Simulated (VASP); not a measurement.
# TaSiPt (I-4m2) in VASP: single point with PBE

Aim: the single point of TaSiPt with PBE.

All numbers are computed with VASP 6.6.1; they aren't measurements. Logs are shortened: lines on timing, memory, paths and dates and some standing lists are left out, and cuts for length are marked.

**1. The cell of the first run**

It takes space group I-4m2 (No. 119, tetragonal). Conventional cell: a = 5.052 Å, b = 5.052 Å, c = 4.424 Å, α = 90.00°, β = 90.00°, γ = 90.00°. Within 2.9 Å of Ta (site symmetry -4m2) lie 2 Pt at 2.21 Å and 4 Si at 2.76 Å. Si (site symmetry -4m2) has 4 Ta at 2.76 Å and 4 Pt at 2.76 Å within 3.6 Å. Within 2.9 Å of Pt (site symmetry -4m2) lie 2 Ta at 2.21 Å and 4 Si at 2.76 Å.

The cell was generated, and may not be a known phase.

**2. Single point, PBE**

INCAR

```
SYSTEM = TaSiPt
PREC = Accurate
ENCUT = 500
EDIFF = 1E-6
ISMEAR = 0
SIGMA = 0.1
LREAL = .FALSE.
LASPH = .TRUE.
NELM = 120
ALGO = Normal
ISIF = 2
LWAVE = .FALSE.
LCHARG = .FALSE.
GGA = PE
NBANDS = 20
GGA_COMPAT = .FALSE.
```

KPOINTS

```
regular mesh
0
G
  6 6 6
  0 0 0
```

POSCAR

```
TaSiPt
1.0
   -2.5259627200      2.5259627200      2.2120631700
    2.5259627200     -2.5259627200      2.2120631700
    2.5259627200      2.5259627200     -2.2120631700
Ta Si Pt
1 1 1
Direct
    0.2500000000      0.7500000000      0.5000000000
    0.5000000000      0.5000000000      0.0000000000
    0.7500000000      0.2500000000      0.5000000000
```

Potentials or basis: VASP PAW PBE potentials, release 64 (Ta_pv, Si, Pt).

On the command line:

```console
$ cat potpaw_PBE.64/Ta_pv/POTCAR potpaw_PBE.64/Si/POTCAR potpaw_PBE.64/Pt/POTCAR > POTCAR
$ mpirun -np 1 vasp_std > vasp.out
```

OUTCAR:

```text
SYSTEM = TaSiPt
   PREC = Accurate
   ENCUT = 500
   EDIFF = 1E-6
   ISMEAR = 0
   LREAL = .FALSE.
   LASPH = .TRUE.
   NELM = 120
   ISIF = 2
   GGA = PE

 ion  position               nearest neighbor table
   1  0.250  0.750  0.500-   3 2.21   3 2.21   2 2.76   2 2.76   2 2.76   2 2.76
   2  0.500  0.500  0.000-   1 2.76   3 2.76   1 2.76   3 2.76   1 2.76   3 2.76   1 2.76   3 2.76

   3  0.750  0.250  0.500-   1 2.21   1 2.21   2 2.76   2 2.76   2 2.76   2 2.76

  LATTYP: Found a body centered tetragonal cell.
 ALAT       =     5.0519254400
 C/A-ratio  =     0.8757307273

  Lattice vectors:

 A1 = (  -2.5259627200,   2.5259627200,   2.2120631700)
 A2 = (   2.5259627200,  -2.5259627200,   2.2120631700)
 A3 = (   2.5259627200,   2.5259627200,  -2.2120631700)

Analysis of symmetry for initial positions (statically):
=====================================================================
 Subroutine PRICEL returns:
 Original cell was already a primitive cell.

 Routine SETGRP: Setting up the symmetry group for a
 body centered tetragonal supercell.

 Subroutine GETGRP returns: Found  8 space group operations
 (whereof  8 operations were pure point group operations)
 out of a pool of 16 trial point group operations.

The static configuration has the point symmetry D_2d.

Analysis of symmetry for dynamics (positions and initial velocities):
=====================================================================
 Subroutine PRICEL returns:
 Original cell was already a primitive cell.

 Routine SETGRP: Setting up the symmetry group for a
 body centered tetragonal supercell.

 Subroutine GETGRP returns: Found  8 space group operations
 (whereof  8 operations were pure point group operations)
 out of a pool of 16 trial point group operations.

The dynamic configuration has the point symmetry D_2d.

 Subroutine INISYM returns: Found  8 space group operations
 (whereof  8 operations are pure point group operations),
 and found     1 'primitive' translations

----------------------------------------------------------------------------------------

                                     Primitive cell

  volume of cell :      56.4562

  direct lattice vectors                    reciprocal lattice vectors
    -2.525962720  2.525962720  2.212063170     0.000000000  0.197944331  0.226033328
     2.525962720 -2.525962720  2.212063170     0.197944331  0.000000000  0.226033328
     2.525962720  2.525962720 -2.212063170     0.197944331  0.197944331  0.000000000

  length of vectors
     4.201689993  4.201689993  4.201689993     0.300454694  0.300454694  0.279935557

  position of ions in fractional coordinates (direct lattice)
     0.250000000  0.750000000  0.500000000
     0.500000000  0.500000000  0.000000000
     0.750000000  0.250000000  0.500000000

  ion indices of the primitive-cell ions
   primitive index   ion index
                 1           1
                 2           2
                 3           3

----------------------------------------------------------------------------------------

 KPOINTS: regular mesh

Automatic generation of k-mesh.
 Grid dimensions read from file:
 generate k-points for:    6    6    6

 Generating k-lattice:

  Cartesian coordinates                     Fractional coordinates (reciprocal lattice)
     0.000000000  0.032990722  0.037672221     0.166666667  0.000000000  0.000000000
     0.032990722  0.000000000  0.037672221     0.000000000  0.166666667  0.000000000
     0.032990722  0.032990722  0.000000000     0.000000000  0.000000000  0.166666667

  Length of vectors
     0.050075782  0.050075782  0.046655926

  Shift w.r.t. Gamma in fractional coordinates (k-lattice)
     0.000000000  0.000000000  0.000000000

 Subroutine IBZKPT returns following result:
 ===========================================

 Found     30 irreducible k-points:

 Following reciprocal coordinates:
            Coordinates               Weight
  0.000000  0.000000  0.000000      1.000000
  0.166667  0.000000 -0.000000      8.000000
  0.333333  0.000000  0.000000      8.000000
  0.500000  0.000000  0.000000      4.000000
  0.166667  0.166667 -0.000000      8.000000
  0.333333  0.166667 -0.000000     16.000000
[... 16 lines left out ...]
 -0.333333 -0.333333  0.166667      8.000000
 -0.166667 -0.333333  0.166667      8.000000
 [... further k-points ...]
   k-points           NKPTS =     30   k-points in BZ     NKDIM =     30   number of bands    NBANDS=     20
   number of dos      NEDOS =    301   number of ions     NIONS =      3
   total plane-waves  NPLWV =  32768
   dimension x,y,z NGX =    32 NGY =   32 NGZ =   32
   dimension x,y,z NGXF=    64 NGYF=   64 NGZF=   64
   ions per type =               1   1   1
   NGX,Y,Z   is equivalent  to a cutoff of  12.66, 12.66, 12.66 a.u.
   NGXF,Y,Z  is equivalent  to a cutoff of  25.32, 25.32, 25.32 a.u.
 SYSTEM =  TaSiPt
   PREC   = accura    normal or accurate (medium, high low for compatibility)
   ISTART =      0    job   : 0-new  1-cont  2-samecut
   ICHARG =      2    charge: 1-file 2-atom 10-const
   ISPIN  =      1    spin polarized calculation?
   LNONCOLLINEAR =      F non collinear calculations
   LSORBIT =      F    spin-orbit coupling
   LASPH  =      T    aspherical Exc in radial PAW
   ENCUT  =  500.0 eV  36.75 Ry    6.06 a.u.   7.66  7.66  7.66*2*pi/ulx,y,z
   NELM   =    120;   NELMIN=  2; NELMDL= -5     # of ELM steps
   EDIFF  = 0.1E-05   stopping-criterion for ELM
   LREAL  =      F    real-space projection
   EDIFFG = 0.1E-04   stopping-criterion for IOM
   NSW    =      0    number of steps for IOM
   IBRION =     -1    ionic relax: 0-MD 1-quasi-New 2-CG
   NFREE  =      0    steps in history (QN), initial steepest desc. (CG)
   ISIF   =      2    stress and relaxation
   ISYM   =      2    0-nonsym 1-usesym 2-fastsym
   POTIM  = 0.5000    time-step for ionic-motion
   TEBEG  =    0.0;   TEEND  =   0.0 temperature during run
   PSTRESS=    0.0 pullay stress
   NELECT =      25.0000    total number of electrons
   NUPDOWN=      -1.0000    fix difference up-down
   EMIN   =  10.00;   EMAX   =-10.00  energy-range for DOS
   EFERMI =   0.00;   METHOD = LEGACY
   ISMEAR =     0;   SIGMA  =   0.10  broadening in eV -4-tet -1-fermi 0-gaus
   EFERMI_NEDOS =   21; number of points for ismear=-14 and -15
   IALGO  =     38    algorithm
   IMIX   =      4    mixing-type and parameters
     AMIX     =   0.40;   BMIX     =  1.00
     AMIX_MAG =   1.60;   BMIX_MAG =  1.00
  volume/ion in A,a.u.               =      18.82       127.00
  Fermi-wavevector in a.u.,A,eV,Ry     =   1.247817  2.358033 21.184928  1.557048
  Thomas-Fermi vector in A             =   2.381932
   LORBIT       =      0    0 simple, 1 ext, 2 COOP (PROOUT), +10 PAW based schemes
   GGA     = PE    functional components
   LHFCALC =     F    Hartree Fock is set to
   AEXX    =    0.0000 exact exchange contribution
   IVDW    =     0    specifies the selected vdW correction
   LEPSILON=     F    determine dielectric tensor
   LRPA    =     F    only Hartree local field effects (RPA)
 non-spin polarized calculation
 Gauss-broadening in eV      SIGMA  =   0.10
  energy-cutoff  :      500.00
  volume of cell :       56.46
 maximum number of plane-waves:      1452
 NGX is ok and might be reduce to    32
   NGX = 15   NGY = 15   NGZ = 15

 number of electron      25.0000001 magnetization

 Free energy of the ion-electron system (eV)
  ---------------------------------------------------
  ext. energy  EPLUGINS =         0.00000000
  ---------------------------------------------------
  free energy    TOTEN  =       -20.01389803 eV

  energy without entropy =      -20.00508958  energy(sigma->0) =      -20.00949381

 E-fermi :   7.4394     XC(G=0): -11.3142

 val. band max:        7.4197106521   @ k =  -0.1667   0.5000   0.1667
 cond. band min:       7.4502494217   @ k =   0.5000   0.1667  -0.0000
 fundamental gap:      0.0305387697
 Fermi energy:         7.4393556749

 k-point     1 :       0.0000    0.0000    0.0000
  band No.  band energies     occupation
      1     -28.0736      2.00000
      2     -27.7446      2.00000
      3     -27.7446      2.00000
      4      -3.3339      2.00000
      5      -0.5523      2.00000
      6       0.2928      2.00000
[... 12 lines left out ...]
     19      12.6651      0.00000
     20      12.8300      0.00000

 k-point     2 :       0.1667    0.0000   -0.0000
  band No.  band energies     occupation
      1     -28.1618      2.00000
      2     -27.7497      2.00000
      3     -27.7493      2.00000
      4      -2.9299      2.00000
      5       0.0836      2.00000
      6       0.5846      2.00000
[... 12 lines left out ...]
     19      12.7200      0.00000
     20      12.9776      0.00000

 k-point     3 :       0.3333    0.0000    0.0000
  band No.  band energies     occupation
      1     -28.3345      2.00000
      2     -27.7600      2.00000
      3     -27.7588      2.00000
      4      -1.9935      2.00000
      5       1.1869      2.00000
      6       1.3339      2.00000
[... 12 lines left out ...]
     19      13.2368      0.00000
     20      13.9926      0.00000

 k-point     4 :       0.5000    0.0000    0.0000
  band No.  band energies     occupation
      1     -28.4191      2.00000
      2     -27.7651      2.00000
      3     -27.7635      2.00000
      4      -1.3922      2.00000
      5       1.5894      2.00000
      6       1.8602      2.00000
[... 429 lines left out ...]
 k-point    23 :      -0.3333   -0.3333    0.1667
  band No.  band energies     occupation
      1     -28.3377      2.00000
      2     -27.7655      2.00000
      3     -27.7627      2.00000
      4      -1.2626      2.00000
      5       1.7029      2.00000
      6       1.7892      2.00000
[... 12 lines left out ...]
     19      12.2667      0.00000
     20      15.1075      0.00000

 k-point    24 :      -0.1667   -0.3333    0.1667
  band No.  band energies     occupation
      1     -28.4191      2.00000
      2     -27.7639      2.00000
      3     -27.7635      2.00000
      4      -1.7434      2.00000
      5       1.7116      2.00000
      6       1.8972      2.00000
[... 12 lines left out ...]
     19      12.2818      0.00000
     20      13.2235      0.00000

 [... further k-points ...]

------------------------ aborting loop because EDIFF is reached ----------------------------------------

  FORCE on cell =-STRESS in cart. coord.  units (eV):
  Direction    XX          YY          ZZ          XY          YZ          ZX
  --------------------------------------------------------------------------------------
  -------------------------------------------------------------------------------------
  Total       -3.9921268     -3.9921268     32.4997112      0.0000000      0.0000000      0.0000000
  in kB     -113.2931144   -113.2931144    922.3137746      0.0000000      0.0000000      0.0000000
  external PRESSURE =     231.9091820 kB  Pullay stress =       0.0000000 kB

 VOLUME and BASIS-vectors are now :
 -----------------------------------------------------------------------------
  energy-cutoff  :      500.00
  volume of cell :       56.46
      direct lattice vectors                 reciprocal lattice vectors
    -2.525962720  2.525962720  2.212063170     0.000000000  0.197944331  0.226033328
     2.525962720 -2.525962720  2.212063170     0.197944331  0.000000000  0.226033328
     2.525962720  2.525962720 -2.212063170     0.197944331  0.197944331  0.000000000

 POSITION                                       TOTAL-FORCE (eV/Angst)
 -----------------------------------------------------------------------------------
      2.52596      0.00000      1.10603        -0.000000      0.000000     -0.000000
      0.00000      0.00000      2.21206         0.000000     -0.000000      0.000000
      0.00000      2.52596      1.10603        -0.000000      0.000000     -0.000000
 -----------------------------------------------------------------------------------
    total drift:                                0.000000     -0.000000      0.000000

  FREE ENERGIE OF THE ION-ELECTRON SYSTEM (eV)
  ---------------------------------------------------
  free  energy   TOTEN  =       -20.0138980278 eV

  energy  without entropy=      -20.0050895826  energy(sigma->0) =      -20.00949381
```

Wall time 32 s (1 thread of Intel Xeon 8481C, shared host); peak memory 0.2 GiB.

Results:

* Free energy: -20.0139 eV
* Pressure: 23.2 GPa
* Band gap on the k mesh: zero (an odd number of electrons rules out a gap without spin polarisation)

Stress tensor (GPa, compression positive):
```
-11.33   0.00   0.00
  0.00 -11.33   0.00
  0.00   0.00  92.23
```

Levels at points of the mesh, in eV from the Fermi level:
```
           k point  band 9  band 10  band 11  band 12  band 13  band 14  band 15  band 16
(0.00, 0.00, 0.00)   -4.24    -1.44     0.60     0.60     0.81     0.82     3.29     3.53
(0.50, 0.00, 0.00)   -3.82    -3.68    -3.27    -1.83    -0.49    -0.30     0.51     1.05
(0.50, 0.50, 0.00)   -4.83    -3.43    -0.89    -0.41    -0.15     1.71     2.31     2.43
(0.50, 0.50, 0.50)   -3.45    -3.05    -3.05    -2.22    -0.87     0.45     1.05     3.50
```

Caveat: the stress differs along the axes, from -11 to 92 GPa; spin-orbit coupling is left out, which moves the levels of the heavy elements.

The gap in the log of VASP goes by the Fermi energy; the results here count the filled bands.